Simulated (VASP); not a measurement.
A convergence study with VASP on AuZn (CsCl type): a few settings are varied, all else stays as given below, so the limit is that of these other settings. The cell's lengths are 1 % over those of the tabulated start and one atom is moved, so it is off equilibrium.

```
AuZn
1.0
    3.18150     0.00000     0.00000
    0.00000     3.18150     0.00000
    0.00000     0.00000     3.18150
Zn Au
1 1
Direct
  0.50000   0.50000   0.50000
  0.01905   0.00000   0.00000
```

Method: PBE GGA, VASP's PBE PAW potentials (set 64) (plane waves; VASP). The last row used: LREAL = Auto, 600 eV cut-off, 10×10×10 Γ-centred mesh, first-order Methfessel-Paxton smearing of 0.10 eV, potentials Zn Au.

| setting | E (eV/atom) | pressure (GPa) | largest force (eV/Å) | plane waves |
|---|---|---|---|---|
| ENCUT = 300, LREAL = .FALSE., PREC = Normal | -2.3757 | 0.28 | 0.183 | 392 |
| ENCUT = 400, LREAL = .FALSE., PREC = Normal | -2.3714 | 0.42 | 0.185 | 624 |
| ENCUT = 500, LREAL = .FALSE., PREC = Normal | -2.3719 | 0.65 | 0.185 | 840 |
| ENCUT = 600, LREAL = .FALSE., PREC = Normal | -2.3717 | 0.64 | 0.185 | 1108 |
| ENCUT = 500, LREAL = .FALSE., PREC = Accurate | -2.3719 | 0.64 | 0.185 | 840 |
| ENCUT = 600, LREAL = .FALSE., PREC = Accurate | -2.3718 | 0.66 | 0.185 | 1108 |
| ENCUT = 300, LREAL = Auto, PREC = Normal | -2.3756 | 0.28 | 0.169 | 392 |
| ENCUT = 400, LREAL = Auto, PREC = Normal | -2.3710 | 0.45 | 0.184 | 624 |
| ENCUT = 500, LREAL = Auto, PREC = Normal | -2.3720 | 0.63 | 0.208 | 840 |
| ENCUT = 600, LREAL = Auto, PREC = Normal | -2.3722 | 0.74 | 0.180 | 1108 |
| ENCUT = 300, LREAL = Auto, PREC = Accurate | -2.3757 | [?] | [?] | 392 |
| ENCUT = 400, LREAL = Auto, PREC = Accurate | -2.3717 | 0.34 | 0.185 | 624 |
| ENCUT = 500, LREAL = Auto, PREC = Accurate | -2.3724 | 0.65 | 0.185 | 840 |
| ENCUT = 600, LREAL = Auto, PREC = Accurate | -2.3719 | 0.66 | 0.184 | 1108 |

Task: Some entries are withheld; supply them.

Result: 
- ENCUT = 300, LREAL = Auto, PREC = Accurate, pressure (GPa): 0.18
- ENCUT = 300, LREAL = Auto, PREC = Accurate, largest force (eV/Å): 0.182

Left out are rungs that failed or repeat a setting and relaxations that didn't move; long series are thinned to 24 rows.

The compound is AuZn in the CsCl type structure. The cell was not relaxed at this level, it is distorted from the ideal structure. The electron count is odd and the run is not spin-polarised, which forces a metal.
